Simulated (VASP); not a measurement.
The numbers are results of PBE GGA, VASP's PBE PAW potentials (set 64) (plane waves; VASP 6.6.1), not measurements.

Input for VASP

**POSCAR**
```
Pt32Se64
1
   15.0268838056     0.0000000000     0.0000000000
   -7.5134419028    13.0136635536     0.0000000000
    0.0000000000     0.0000000000    12.5184931302
Pt Se
32 64
Direct
  0.0000000000   0.0000000000   0.0000000000
  0.0000000000   0.0000000000   0.5000000000
  0.0000000000   0.2500000000   0.0000000000
  0.0000000000   0.2500000000   0.5000000000
  0.0000000000   0.5000000000   0.0000000000
  0.0000000000   0.5000000000   0.5000000000
  0.0000000000   0.7500000000   0.0000000000
  0.0000000000   0.7500000000   0.5000000000
  0.2500000000   0.0000000000   0.0000000000
  0.2500000000   0.0000000000   0.5000000000
  0.2500000000   0.2500000000   0.0000000000
  0.2500000000   0.2500000000   0.5000000000
  0.2500000000   0.5000000000   0.0000000000
  0.2500000000   0.5000000000   0.5000000000
  0.2500000000   0.7500000000   0.0000000000
  0.2500000000   0.7500000000   0.5000000000
  0.5000000000   0.0000000000   0.0000000000
  0.5000000000   0.0000000000   0.5000000000
  0.5000000000   0.2500000000   0.0000000000
  0.5000000000   0.2500000000   0.5000000000
  0.5000000000   0.5000000000   0.0000000000
  0.5000000000   0.5000000000   0.5000000000
  0.5000000000   0.7500000000   0.0000000000
  0.5000000000   0.7500000000   0.5000000000
  0.7500000000   0.0000000000   0.0000000000
  0.7500000000   0.0000000000   0.5000000000
  0.7500000000   0.2500000000   0.0000000000
  0.7500000000   0.2500000000   0.5000000000
  0.7500000000   0.5000000000   0.0000000000
  0.7500000000   0.5000000000   0.5000000000
  0.7500000000   0.7500000000   0.0000000000
  0.7500000000   0.7500000000   0.5000000000
  0.1666670000   0.0833330000   0.3954496779
  0.0833330000   0.1666670000   0.1045503221
  0.1666670000   0.0833330000   0.8954496779
  0.0833330000   0.1666670000   0.6045503221
  0.1666670000   0.3333330000   0.3954496779
  0.0833330000   0.4166670000   0.1045503221
  0.1666670000   0.3333330000   0.8954496779
  0.0833330000   0.4166670000   0.6045503221
  0.1666670000   0.5833330000   0.3954496779
  0.0833330000   0.6666670000   0.1045503221
  0.1666670000   0.5833330000   0.8954496779
  0.0833330000   0.6666670000   0.6045503221
  0.1666670000   0.8333330000   0.3954496779
  0.0833330000   0.9166670000   0.1045503221
  0.1666670000   0.8333330000   0.8954496779
  0.0833330000   0.9166670000   0.6045503221
  0.4166670000   0.0833330000   0.3954496779
  0.3333330000   0.1666670000   0.1045503221
  0.4166670000   0.0833330000   0.8954496779
  0.3333330000   0.1666670000   0.6045503221
  0.4166670000   0.3333330000   0.3954496779
  0.3333330000   0.4166670000   0.1045503221
  0.4166670000   0.3333330000   0.8954496779
  0.3333330000   0.4166670000   0.6045503221
  0.4166670000   0.5833330000   0.3954496779
  0.3333330000   0.6666670000   0.1045503221
  0.4166670000   0.5833330000   0.8954496779
  0.3333330000   0.6666670000   0.6045503221
  0.4166670000   0.8333330000   0.3954496779
  0.3333330000   0.9166670000   0.1045503221
  0.4166670000   0.8333330000   0.8954496779
  0.3333330000   0.9166670000   0.6045503221
  0.6666670000   0.0833330000   0.3954496779
  0.5833330000   0.1666670000   0.1045503221
  0.6666670000   0.0833330000   0.8954496779
  0.5833330000   0.1666670000   0.6045503221
  0.6666670000   0.3333330000   0.3954496779
  0.5833330000   0.4166670000   0.1045503221
  0.6666670000   0.3333330000   0.8954496779
  0.5833330000   0.4166670000   0.6045503221
  0.6666670000   0.5833330000   0.3954496779
  0.5833330000   0.6666670000   0.1045503221
  0.6666670000   0.5833330000   0.8954496779
  0.5833330000   0.6666670000   0.6045503221
  0.6666670000   0.8333330000   0.3954496779
  0.5833330000   0.9166670000   0.1045503221
  0.6666670000   0.8333330000   0.8954496779
  0.5833330000   0.9166670000   0.6045503221
  0.9166670000   0.0833330000   0.3954496779
  0.8333330000   0.1666670000   0.1045503221
  0.9166670000   0.0833330000   0.8954496779
  0.8333330000   0.1666670000   0.6045503221
  0.9166670000   0.3333330000   0.3954496779
  0.8333330000   0.4166670000   0.1045503221
  0.9166670000   0.3333330000   0.8954496779
  0.8333330000   0.4166670000   0.6045503221
  0.9166670000   0.5833330000   0.3954496779
  0.8333330000   0.6666670000   0.1045503221
  0.9166670000   0.5833330000   0.8954496779
  0.8333330000   0.6666670000   0.6045503221
  0.9166670000   0.8333330000   0.3954496779
  0.8333330000   0.9166670000   0.1045503221
  0.9166670000   0.8333330000   0.8954496779
  0.8333330000   0.9166670000   0.6045503221
```

**KPOINTS**
```
Automatic mesh
0
Gamma
1 1 1
0 0 0
```

INCAR:
```
NELMIN = 4
NELM = 100   ! most electronic steps
EDIFF = 1E-6
PREC = Normal
LWAVE = .FALSE.
LMAXMIX = 6   ! l cut-off of mixed one-centre charges
ISMEAR = 0
LCHARG = .FALSE.
SYSTEM = Pt32Se64
ENCUT = 400
GGA = PE   ! PBE
LVHAR = .TRUE.
SYMPREC = 1E-4
ALGO = Fast   ! Davidson, then RMM-DIIS
LORBIT = 11   ! lm-projected
SIGMA = 0.05   ! width (eV)
LREAL = Auto
LASPH = .TRUE.   ! aspherical one-centre terms
```

POTCAR, in this order: Pt Se (PBE.64 set). Program: vasp_gam. Read from the step before: WAVECAR.

The supercell is sampled at Γ alone, which is coarse: total energies, pressure and levels can be off, energies of defects by several tenths of an eV.

**Question.** Estimate the energy per atom (σ→0).

**Answer.** 
| Quantity | Result |
|---|---|
| energy per atom (σ→0) | -459.4 kJ/mol of atoms |

OSZICAR:
```
       N       E                     dE             d eps       ncg     rms          rms(c)
DAV:   1    -0.457075691948E+03   -0.45708E+03   -0.86769E-06   994   0.479E-03    0.524E-03
RMM:   2    -0.457075691381E+03    0.56672E-06   -0.41539E-06   671   0.259E-03    0.286E-03
RMM:   3    -0.457075691109E+03    0.27268E-06   -0.46058E-07   508   0.101E-03    0.622E-04
RMM:   4    -0.457075690991E+03    0.11746E-06   -0.76359E-09   124   0.284E-04
   1 F= -.45707569E+03 E0= -.45707569E+03  d E =-.448406E-13
```

The cell is a supercell, built from a database entry that may be metastable or hypothetical.
